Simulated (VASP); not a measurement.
NaNbO3 (space group P4/mbm): computed properties

Level of theory: r2SCAN meta-GGA, VASP's PBE PAW potentials (set 64) (plane waves; VASP 6.6.1).

```
Quantity                                                                                                              Value
---------------------------------------------  ----------------------------------------------------------------------------
space group                                                                                                    P4/mbm (127)
cell                                           a = 5.4731 Å, b = 5.4731 Å, c = 3.9597 Å, α = 90.00°, β = 90.00°, γ = 90.00°
volume per atom                                                                                               11.86 Å³/atom
band gap (over mesh and band path)                                                                                  2.10 eV
smallest direct gap (over mesh and band path)                                                                       2.42 eV
band-edge character                                                                                        indirect, Z to Γ
density                                                                                                          4.59 g/cm³
```

```xyz
10
Lattice="5.4731 0.0000 0.0000 0.0000 5.4731 0.0000 0.0000 0.0000 3.9597" Properties=species:S:1:pos:R:3 pbc="T T T"
Na     0.0000     2.7365     1.9799
Na     2.7365     0.0000     1.9799
Nb     2.7365     2.7365     0.0000
Nb     0.0000     0.0000     0.0000
O      4.4011     3.8085     0.0000
O      1.0719     1.6646     3.9597
O      1.6646     4.4011     0.0000
O      3.8085     1.0719     3.9597
O      0.0000     0.0000     1.9799
O      2.7365     2.7365     1.9799
```

The structure comes from a computed database's NaNbO3 entry (P4/mbm); how it stands against other phases isn't given here. It was relaxed first. Symmetry was kept, so distortions that lower it aren't found.
